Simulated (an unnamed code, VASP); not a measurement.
# Cross-check of TiO2 between VASP and the unnamed code

Wanted: the spread between two codes on one cell, functional and k mesh. The cell is taken from a series of runs on this material, whose earlier steps may have relaxed, scaled, displaced or heated it; both programs get it as it stands.

Method: plane waves, with VASP 6.6.1 beside it; PBE, in the unnamed code.

### 1. The starting structure

The cell holds 3 atoms: 1 Ti and 2 O. Cell: a = 2.882 Å, b = 2.882 Å, c = 28.700 Å, α = 90.0°, β = 90.0°, γ = 120.0°. It derives from TiO2. Vacuum lies along c.

Structure file:

```
Ti O
1.0
     2.88201    0.00000    0.00000
    -1.44100    2.49589    0.00000
     0.00000    0.00000   28.70000
Ti O
1 2
Direct
  0.33333 0.66667 0.34843
  0.63581 0.24640 0.38768
  0.69752 0.42027 0.30918
```

### 2. VASP: single point, PBE, pair 1

A single point takes one fixed geometry, so differences don't come from the geometry; what else differs is listed under the comparison.

Lines of VASP's logs that name or quote its potential files are left out.

Contents of INCAR:

```
SYSTEM = TiO2
PREC = Accurate
ENCUT = 520
EDIFF = 1E-06
NELM = 120
ISMEAR = 0
SIGMA = 0.02
LREAL = .FALSE.
ALGO = Normal
GGA = PE
NBANDS = 18
LASPH = .TRUE.
LORBIT = 11
LWAVE = .FALSE.
LCHARG = .FALSE.
ISIF = 2
LDIPOL = .TRUE.
IDIPOL = 3
DIPOL = 0.5 0.5 0.348
LVHAR = .TRUE.
GGA_COMPAT = .FALSE.
EFERMI = MIDGAP
NELMDL = -8
KPAR = 2
```

Contents of POSCAR:

```
TiO2
1.0
    2.8820051933      0.0000000000      0.0000000000
   -1.4410025967      2.4958897113      0.0000000000
    0.0000000000      0.0000000000     28.7000000000
Ti O
1 2
Direct
    0.3333333333      0.6666666667      0.3484320557
    0.6358143131      0.2464002026      0.3876845417
    0.6975190202      0.4202664640      0.3091795698
```

Contents of KPOINTS:

```
Automatic mesh
0
Gamma
12 12 1
0 0 0
```

The projector-augmented-wave data sets are Ti_sv and O (PBE family, release 64).

On the command line:

```
> mpirun -np 2 vasp_std
```

Numbers of over 12 decimals in the logs are rounded to 6 here.

What it wrote:

```text
[banner, memory and clock lines left out]
running    2 mpi-ranks, on    1 nodes
 distrk:  each k-point on    1 cores,    2 groups
 distr:  one band on    1 cores,    1 groups

 POSCAR found type information on POSCAR TiO
 POSCAR found :  2 types and       3 ions
 LDA part: xc-table for (Slater+PW92), standard interpolation
 POSCAR, INCAR and KPOINTS ok, starting setup
 FFT: planning ... GRIDC
 FFT: planning ... GRID_SOFT
 FFT: planning ... GRID
 WAVECAR not read
 entering main loop
       N       E                     dE             d eps       ncg     rms          rms(c)
DAV:   1     0.228662020377E+03    0.22866E+03   -0.11869E+04  3272   0.107E+03
DAV:   2     0.316763032572E+01   -0.22549E+03   -0.21830E+03  3606   0.295E+02
DAV:   3    -0.316421164584E+02   -0.34810E+02   -0.34671E+02  4118   0.120E+02
DAV:   4    -0.330311735726E+02   -0.13891E+01   -0.13860E+01  3806   0.227E+01
DAV:   5    -0.331028957723E+02   -0.71722E-01   -0.71705E-01  3960   0.414E+00
DAV:   6    -0.331039461824E+02   -0.10504E-02   -0.10504E-02  3674   0.547E-01
DAV:   7    -0.331039795710E+02   -0.33389E-04   -0.33388E-04  4026   0.806E-02
DAV:   8    -0.331039797909E+02   -0.21989E-06   -0.21985E-06  3606   0.795E-03    0.221E+01
DAV:   9    -0.273689037123E+02    0.57351E+01   -0.65458E+01  3526   0.820E+01    0.156E+01
DAV:  10    -0.261044886678E+02    0.12644E+01   -0.43518E+01  3354   0.541E+01    0.946E+00
DAV:  11    -0.252520588012E+02    0.85243E+00   -0.45047E+00  2996   0.236E+01    0.167E+00
DAV:  12    -0.252764535048E+02   -0.24395E-01   -0.21869E-01  3380   0.367E+00    0.139E+00
DAV:  13    -0.252678818056E+02    0.85717E-02   -0.39977E-02  3490   0.182E+00    0.903E-01
DAV:  14    -0.252598272638E+02    0.80545E-02   -0.40997E-02  3264   0.187E+00    0.381E-01
[...]
DAV:  21    -0.252588552162E+02   -0.42272E-04   -0.88658E-06  3438   0.294E-02    0.842E-03
DAV:  22    -0.252589074831E+02   -0.52267E-04   -0.54470E-06  3230   0.130E-02    0.368E-03
DAV:  23    -0.252589385211E+02   -0.31038E-04   -0.19995E-06  2488   0.121E-02    0.153E-03
DAV:  24    -0.252589616114E+02   -0.23090E-04   -0.17015E-06  2782   0.662E-03    0.299E-03
DAV:  25    -0.252589696666E+02   -0.80552E-05   -0.87584E-07  2350   0.782E-03    0.500E-04
DAV:  26    -0.252589736042E+02   -0.39376E-05   -0.18975E-07  2096   0.258E-03    0.596E-04
DAV:  27    -0.252589759369E+02   -0.23328E-05   -0.72863E-08  1982   0.150E-03    0.213E-04
DAV:  28    -0.252589769042E+02   -0.96727E-06   -0.17613E-08  1814   0.736E-04
   1 F= -.25258977E+02 E0= -.25258977E+02  d E =0.000000E+00
```

OUTCAR, selected parts (step 2):

```text
ion  position               nearest neighbor table
   1  0.333  0.667  0.348-   2 1.83   3 1.90   3 1.96   2 2.08   2 2.13   3 2.19
   2  0.636  0.246  0.388-   1 1.83   1 2.08   1 2.13
   3  0.698  0.420  0.309-   1 1.90   1 1.96   1 2.19

  LATTYP: Found a hexagonal cell.
 ALAT       =     2.8820051933
 C/A-ratio  =     9.9583443037

 Subroutine GETGRP returns: Found  1 space group operations
 (whereof  1 operations were pure point group operations)

The static configuration has the point symmetry C_1 .

 Found     74 irreducible k-points:

   k-points           NKPTS =     74   k-points in BZ     NKDIM =     74   number of bands    NBANDS=     18

   dimension x,y,z NGX =    24 NGY =   24 NGZ =  216
   dimension x,y,z NGXF=    48 NGYF=   48 NGZF=  432

   ENCUT  =  520.0 eV  38.22 Ry    6.18 a.u.   5.36  5.36 53.36*2*pi/ulx,y,z

   NELECT =      24.0000    total number of electrons

 k-points in reciprocal lattice and weights: Automatic mesh
   0.00000000  0.00000000  0.00000000       0.007
   0.08333333 -0.00000000  0.00000000       0.014
   0.00000000  0.08333333  0.00000000       0.014
  -0.08333333  0.08333333  0.00000000       0.014
   0.16666667 -0.00000000  0.00000000       0.014
   0.00000000  0.16666667  0.00000000       0.014
  -0.16666667  0.16666667  0.00000000       0.014
   0.25000000 -0.00000000  0.00000000       0.014
   0.00000000  0.25000000  0.00000000       0.014
[...]
-0.41666667 -0.25000000  0.00000000       0.014
   0.33333333  0.33333333  0.00000000       0.014

 dipolmoment           0.000000      0.000000     -0.003208 electrons x Angstroem

 average (electrostatic) potential at core
       1 -86.9992       2 -80.6496       3 -80.5595

 E-fermi :  -5.6750

 k-point     1 :       0.0000    0.0000    0.0000
  band No.  band energies     occupation
    ...
      8      -9.4425      2.00000
      9      -9.3888      2.00000
     10      -8.0496      2.00000
     11      -8.0248      2.00000
     12      -6.7720      2.00000
     13      -3.2046      0.00000
     14      -2.7837      0.00000
     15      -2.7442      0.00000
     16      -1.4548      0.00000
     17      -1.3069      0.00000
    ...

 k-point     2 :       0.0833   -0.0000    0.0000
  band No.  band energies     occupation
    ...
      8      -9.5448      2.00000
      9      -9.3664      2.00000
     10      -8.1896      2.00000
     11      -8.1248      2.00000
     12      -6.7195      2.00000
     13      -3.4377      0.00000
     14      -2.7995      0.00000
     15      -2.5774      0.00000
     16      -1.4461      0.00000
     17      -1.2903      0.00000
    ...

 k-point     3 :       0.0000    0.0833    0.0000
  band No.  band energies     occupation
    ...
      8      -9.5608      2.00000
      9      -9.3282      2.00000
     10      -8.2275      2.00000
     11      -8.1001      2.00000
     12      -6.7475      2.00000
     13      -3.4110      0.00000
     14      -2.7588      0.00000
     15      -2.6419      0.00000
     16      -1.4407      0.00000
     17      -1.2500      0.00000
    ...

  Total        1.4171173      1.6387393     -0.4625383     -0.0182000     -0.3342005      0.0618999
  in kB       10.9980154     12.7179879     -3.5896843     -0.1412475     -2.5936756      0.4803946
  external PRESSURE =       6.7087730 kB  Pullay stress =       0.0000000 kB

  energy-cutoff  :      520.00
  volume of cell :      206.44
      direct lattice vectors                 reciprocal lattice vectors
     2.882005193  0.000000000  0.000000000     0.346980638  0.200329365  0.000000000
    -1.441002597  2.495889711  0.000000000     0.000000000  0.400658729  0.000000000
     0.000000000  0.000000000 28.700000000     0.000000000  0.000000000  0.034843206

 POSITION                                       TOTAL-FORCE (eV/Angst)
 -----------------------------------------------------------------------------------
     -0.00000      1.66393     10.00000        -0.195793     -0.635144     -0.182405
      1.47736      0.61499     11.12655         0.125201      0.169240     -0.090902
      1.40465      1.04894      8.87345         0.070592      0.465905      0.273307
 -----------------------------------------------------------------------------------
    total drift:                               -0.000016     -0.000034     -0.000120

  FREE ENERGIE OF THE ION-ELECTRON SYSTEM (eV)
  ---------------------------------------------------
  free  energy   TOTEN  =       -25.2589769042 eV

  energy  without entropy=      -25.2589769042  energy(sigma->0) =      -25.25897690

 vacuum level on the upper side and lower side of the slab         1.929         2.010

 total charge
# of ion       s       p       d       tot
------------------------------------------
    1        2.220   6.269   1.916  10.406
    2        1.586   3.412   0.000   4.998
    3        1.586   3.410   0.000   4.996
--------------------------------------------------
tot          5.392  13.091   1.916  20.400

[... 3 further parts left out ...]
```

The run ends at a pressure of 0.67 GPa, with forces up to 0.69 eV/Å.

### 3. The unnamed code: single point, PBE, pair 1

The unnamed code runs on its default PAW (the set named soft_2) files.

The same cell, functional, mesh and smearing now go to the unnamed code, which takes its cutoff from its data sets.

Contents of input.yaml:

```yaml
crystal:
  lattice:
    - [2.8820051933, 0.0, 0.0]
    - [-1.4410025967, 2.4958897113, 0.0]
    - [0.0, 0.0, 28.7]
  atoms:
    - { symbol: Ti, position: [0.3333333333, 0.6666666667, 0.3484320557] }
    - { symbol: O, position: [0.6358143131, 0.2464002026, 0.3876845417] }
    - { symbol: O, position: [0.6975190202, 0.420266464, 0.3091795698] }
  periodic: [true, true, false]
kpoints:
  mp_grid: { grid: [12, 12, 1] }
hamiltonian:
  xc: pbe
scf:
  occupations: { method: gaussian, width: 0.02 }
output:
  forces: true
  stress: true
  eigenvalues: true
```

On the command line:

```
> dft run input.yaml --threads 8 --pin off --max-ram 14336MiB --backend cpu --events-out ev --progress --plain --runs-dir out
```

What it wrote:

```text
Engine: dft, aarch64-unknown-linux-gnu
Pseudopotentials: kind: paw
Pseudopotential: Ti, paw, valence charge 12, recommended cutoff 420 eV (normal), Ti.paw
Pseudopotential: O, paw, valence charge 6, recommended cutoff 420 eV (normal), O.paw
Functional definition: PBE
  parameter kappa = 0.804
  parameter beta = 0.066725
  exchange = pbe_x(kappa = kappa, mu = beta*pi^2/3)
  correlation = pbe_c(beta = beta)
Crystal: 3 atoms, lattice volume = 206.444 Å³
Basis set: ecut = 420 eV, 4055 PW (Γ), exchange–correlation on 40×40×384 points (8 copies of the dense FFT grid, shifted against one another)
Bands: 16, of which v1, the nominal top of the filled ones, is band 12 counted from 1 (11 counted from 0)
Symmetry: 1 space group operations
Space group: P1 (ITA 1), of the structure as read, at distance tolerance 5.9e-5 Å
k-points: 74 of 144 (time reversal used)
Non-local potential: Ti, projectors of the file, l = 0: 3, l = 1: 2, l = 2: 3, l = 3: 1
Non-local potential: O, projectors of the file, l = 0: 2, l = 1: 2, l = 2: 1
PAW form: soft (Blöchl's): semilocal exchange-correlation on the pseudo side does not see the compensation charge
PAW one-centre angular grid: Ti, 590 points (default); XC on 64 Gauss nodes
PAW one-centre angular grid: O, 110 points (default); XC on 64 Gauss nodes
Initial density: superposition of atomic densities (neutral atoms: chi_scale 0, normalization atom), corrected by the library's trained network
Initial wavefunctions: pseudopotential atomic-orbital guess
Functional: x = pbe(κ = 0.804, μ = 0.219515), c = pbe(β = 0.066725)
SCF iter   1: F=—  HF=-3637.088393 eV  |F-HF|=—  |Δ(HF+E_count)|=         —  Δρ=5.13e-3  dr2=2.04e-2  ethr=1.77e-3  ⟨swp⟩=13.7  Hψ=10834  notcnv=0
preconditioner: auto → none  [insulator: Δε(μ)=1.931 eV  Ē_g=9.891 eV  σ=0.020 eV  W_gap=1.00  n_scr=16 (ndim 8)  ℏωp=10.3 eV  f_vac=0.819  D(μ)=0.00/eV (n_scr^D=0)  ε∞_Penn≈2.1]
SCF iter   2: F=—  HF=-3637.085953 eV  |F-HF|=—  |Δ(HF+E_count)|=   2.44e-3  Δρ=3.08e-3  dr2=1.90e-2  ethr=8.52e-5  ⟨swp⟩=3.9  Hψ=3605  notcnv=0
SCF iter   3: F=—  HF=-3637.092290 eV  |F-HF|=—  |Δ(HF+E_count)|=   6.34e-3  Δρ=4.74e-3  dr2=7.72e-2  ethr=7.90e-5  ⟨swp⟩=3.9  Hψ=2743  notcnv=0  defer=1  recentre
SCF iter   4: F=—  HF=-3637.084048 eV  |F-HF|=—  |Δ(HF+E_count)|=   8.24e-3  Δρ=1.17e-3  dr2=6.67e-3  ethr=7.90e-5  ⟨swp⟩=3.0  Hψ=2227  notcnv=0  defer=1
SCF iter   5: F=—  HF=-3637.083440 eV  |F-HF|=—  |Δ(HF+E_count)|=   6.08e-4  Δρ=3.03e-4  dr2=6.97e-5  ethr=2.78e-5  ⟨swp⟩=2.8  Hψ=2117  notcnv=0
SCF iter   6: F=—  HF=-3637.083586 eV  |F-HF|=—  |Δ(HF+E_count)|=   1.46e-4  Δρ=1.23e-4  dr2=1.56e-5  ethr=2.91e-7  ⟨swp⟩=3.7  Hψ=2659  notcnv=0
SCF iter   7: F=—  HF=-3637.083596 eV  |F-HF|=—  |Δ(HF+E_count)|=   1.01e-5  Δρ=2.52e-5  dr2=9.50e-7  ethr=6.49e-8  ⟨swp⟩=3.3  Hψ=2562  notcnv=0
SCF iter   8: F=-3637.083596 eV  HF=-3637.083596 eV  |F-HF|=4.51e-8  |Δ(HF+E_count)|=   5.75e-7  Δρ=7.13e-6  dr2=8.60e-8  ethr=4.17e-10  ⟨swp⟩=8.6  Hψ=8591  notcnv=0
SCF 1 converged in 8 iterations: F = -3637.083596 eV  dr2 = 8.60e-8
  greatest PAW one-centre occupation: 0.999 electrons in one spin orbital (limit 2), on the Ti atom at site 0 (counted from 0), in its partial waves of l = 0
SCF converged after 8 iterations
Free energy (F): -3637.083596 eV
Harris-Foulkes:  -3637.083596 eV  (|F-HF|=4.51e-8)
Internal energy: -3637.083596 eV  (E = F + TS)
E sigma→0 (E₀):  -3637.083596 eV
Fermi energy:    -7.623165 eV
--- Per-component energies (eV) ---
  E_band       = -608.695200
  E_kinetic    = 623.007057
  E_local      = -45831.825519  (includes V_loc(G=0)·N_el)
  E_nonlocal   = 100.091295
  E_hartree    = 22525.177459
  E_xc         = -245.919485
  E_vxc        = -311.374951  (∫ρ·V_xc dr)
  E_paw        = -1361.455855  (= ΣΔE_a)
  E_vpaw       = -238.966152  (= ΣTr[D̂ρ^β])
  E_aug_tail   = 0.004904  (compensation charges beyond the density's cutoff)
  E_ewald      = 20553.836548
  E_smearing   = -0.000000  (= −TS)
  E_closure    = -0.000000  (closes the sum)
  Σ components = -3637.083596   (vs F -3637.083596, Δ=0.00e0)
--- Forces (eV/Å), atoms counted from 1 ---
  atom   1  Ti    -0.18518582    -0.60515276    -0.17596468
  atom   2  O      0.12662128     0.11582514    -0.17355792
  atom   3  O      0.05857289     0.48945092     0.34964222
  max |Σ_I F_I| component: 1.23e-4 eV/Å
--- 2D stress c σ (N/m, compression-positive) ---
        2.783556      -0.036436       0.000000
       -0.036436       3.249842       0.000000
        0.000000       0.000000       0.000000
  P = ½ c Tr σ = 3.0167 N/m
--- Band table (eV; the first three rows and the last of 74) ---
  k-point 0: bands = [... 8 lower, -11.3373, -9.9976, -9.9732, -8.7261, -5.1440, -4.7127, -4.6729, -3.3885]
  k-point 1: bands = [... 8 lower, -11.2768, -10.1756, -10.0484, -8.7022, -5.3503, -4.6878, -4.5707, -3.3737]
  k-point 2: bands = [... 8 lower, -11.1396, -10.5723, -10.2122, -8.7159, -5.7774, -4.6388, -4.4111, -3.3213]
  k-point 73: bands = [... 8 lower, -11.6649, -11.0128, -9.9056, -8.8626, -6.2955, -4.3769, -4.3043, -3.2748]
```

The job ended after 3.6 s (8 threads of Arm Neoverse V1, shared host; peak memory 0.64 GiB).

The column dr2 measures how far the density is from self-consistency, as an energy; F and HF (Harris–Foulkes) agree once it is small.

### 4. Comparison

Known differences besides the potentials themselves: the unnamed code cuts the interaction across the vacuum, VASP repeats the sheet with a dipole correction (LDIPOL); the cutoff is 420 eV in the unnamed code and 520 eV in VASP. Total energies have different zeros and are not compared.

Compared:

```csv
quantity,unnamed code,VASP,difference
gap on the k mesh (eV),1.909,1.892,+0.017
```

Forces (eV/Å; atoms numbered as in POSCAR):

```csv
atom,"unnamed code x, y, z","VASP x, y, z"
Ti1,"-0.185, -0.605, -0.176","-0.196, -0.635, -0.182"
O2,"0.127, 0.116, -0.174","0.125, 0.169, -0.091"
O3,"0.059, 0.489, 0.350","0.071, 0.466, 0.273"
```

The forces differ by 44 meV/Å r.m.s., which is 14.5 % of the r.m.s. force of 0.303 eV/Å (both taken over all components). A gap on the mesh is an upper bound, since the band edges may lie between its points. Where the cell holds vacuum, a pressure given here is an average over it and none of the material.

### 5. The unnamed code: single point, PBE, pair 2

A single point takes one fixed geometry, so differences don't come from the geometry; what else differs is listed under the comparison.

The cell is taken from a series of runs on this material, whose earlier steps may have relaxed, scaled, displaced or heated it; both programs get it as it stands.

Contents of input.yaml:

```yaml
crystal:
  lattice:
    - [2.8820051933, 0.0, 0.0]
    - [-1.4410025967, 2.4958897113, 0.0]
    - [0.0, 0.0, 28.7]
  atoms:
    - { symbol: Ti, position: [0.3333333333, 0.6666666667, 0.3484320557] }
    - { symbol: O, position: [0.621790516, 0.2068851432, 0.3876845417] }
    - { symbol: O, position: [0.7115428173, 0.4597815234, 0.3091795698] }
  periodic: [true, true, false]
kpoints:
  mp_grid: { grid: [12, 12, 1] }
hamiltonian:
  xc: pbe
scf:
  occupations: { method: gaussian, width: 0.02 }
output:
  forces: true
  stress: true
  eigenvalues: true
  write_density: true
  write_potential: true
  elf: true
  volumetric_format: npy
```

What it wrote:

```text
[...]
Crystal: 3 atoms, lattice volume = 206.444 Å³
Basis set: ecut = 420 eV, 4055 PW (Γ), exchange–correlation on 40×40×384 points (8 copies of the dense FFT grid, shifted against one another)
Bands: 16, of which v1, the nominal top of the filled ones, is band 12 counted from 1 (11 counted from 0)
Symmetry: 1 space group operations
[...]
k-points: 74 of 144 (time reversal used)
[...]
--- Band table (eV; the first three rows and the last of 74) ---
  k-point 0: bands = [... 8 lower, -11.3076, -9.9824, -9.9041, -8.6687, -5.0902, -4.7579, -4.6205, -3.0062]
  k-point 1: bands = [... 8 lower, -11.2654, -10.1524, -9.9557, -8.7101, -5.2183, -4.7346, -4.5356, -2.9611]
  k-point 2: bands = [... 8 lower, -11.1843, -10.5480, -10.0588, -8.8361, -5.5261, -4.6918, -4.3510, -2.8658]
  k-point 73: bands = [... 8 lower, -11.6540, -10.8304, -9.7766, -8.9622, -5.8663, -4.2242, -4.0700, -3.0478]
[key lines of the parts left out:]
SCF converged after 8 iterations
Free energy (F): -3637.070050 eV
Fermi energy:    -7.432765 eV
P = ½ c Tr σ = 5.9681 N/m
```

It took 5.3 s on 8 threads of Arm Neoverse V1, shared host; peak memory 0.68 GiB.

### 6. VASP: single point, PBE, pair 2

The same cell, functional, mesh and smearing now go to VASP, with its own data sets.

INCAR is that of step 2.

Contents of POSCAR:

```
TiO2
1.0
    2.8820051933      0.0000000000      0.0000000000
   -1.4410025967      2.4958897113      0.0000000000
    0.0000000000      0.0000000000     28.7000000000
Ti O
1 2
Direct
    0.3333333333      0.6666666667      0.3484320557
    0.6217905160      0.2068851432      0.3876845417
    0.7115428173      0.4597815234      0.3091795698
```

KPOINTS is that of step 2.

On the command line:

```
> mpirun -np 2 vasp_std
```

What it wrote:

```text
[... set-up lines as in an earlier step ...]
 entering main loop
       N       E                     dE             d eps       ncg     rms          rms(c)
DAV:   1     0.229945988053E+03    0.22995E+03   -0.11875E+04  3272   0.107E+03
DAV:   2     0.309336249563E+01   -0.22685E+03   -0.21972E+03  3642   0.296E+02
DAV:   3    -0.313044394888E+02   -0.34398E+02   -0.34257E+02  4108   0.120E+02
DAV:   4    -0.327160017652E+02   -0.14116E+01   -0.14085E+01  3814   0.228E+01
[...]
DAV:  26    -0.252353945234E+02   -0.39248E-05   -0.12122E-07  2214   0.189E-03    0.411E-04
DAV:  27    -0.252353964839E+02   -0.19605E-05   -0.52261E-08  2142   0.118E-03    0.267E-04
DAV:  28    -0.252353972071E+02   -0.72321E-06   -0.96823E-09  1822   0.644E-04
   1 F= -.25235397E+02 E0= -.25235397E+02  d E =0.000000E+00
```

OUTCAR, selected parts (step 6):

```text
  Total        2.5419146      3.1663616     -0.1197833     -0.0205960      0.9693807     -0.1340696
  in kB       19.7273840     24.5736144     -0.9296190     -0.1598420      7.5232049     -1.0404921
  external PRESSURE =      14.4571265 kB  Pullay stress =       0.0000000 kB

 POSITION                                       TOTAL-FORCE (eV/Angst)
 -----------------------------------------------------------------------------------
     -0.00000      1.66393     10.00000        -0.487844     -1.623974     -0.670668
      1.49388      0.51636     11.12655         0.184128      1.242298      0.305683
      1.38812      1.14756      8.87345         0.303715      0.381676      0.364985
 -----------------------------------------------------------------------------------
    total drift:                                0.000011     -0.000035     -0.000206

  FREE ENERGIE OF THE ION-ELECTRON SYSTEM (eV)
  ---------------------------------------------------
  free  energy   TOTEN  =       -25.2353972071 eV

  energy  without entropy=      -25.2353972071  energy(sigma->0) =      -25.23539721

[... 2 parts as in an earlier step ...]

[... 1 further part left out ...]
[key lines of the parts left out:]
E-fermi :  -5.5019
```

The run ends at a pressure of 1.45 GPa, with forces up to 1.8 eV/Å.

(Continued in part 2 of 2.)

[Lines on the potential files, build, host, timing and source positions are cut from VASP's logs without a mark.]

[Logs are printed without paths, hosts, clocks, repeated set-up lines and the standing remarks that a program may print on its own settings, such as how far it seeks lower states.]

[Hosts, paths, dates, database ids (printed as entryN), source tags and the programs' standing remarks are cut or masked in the printed files.]

[VASP runs that did not converge can be left out without a line of their own.]
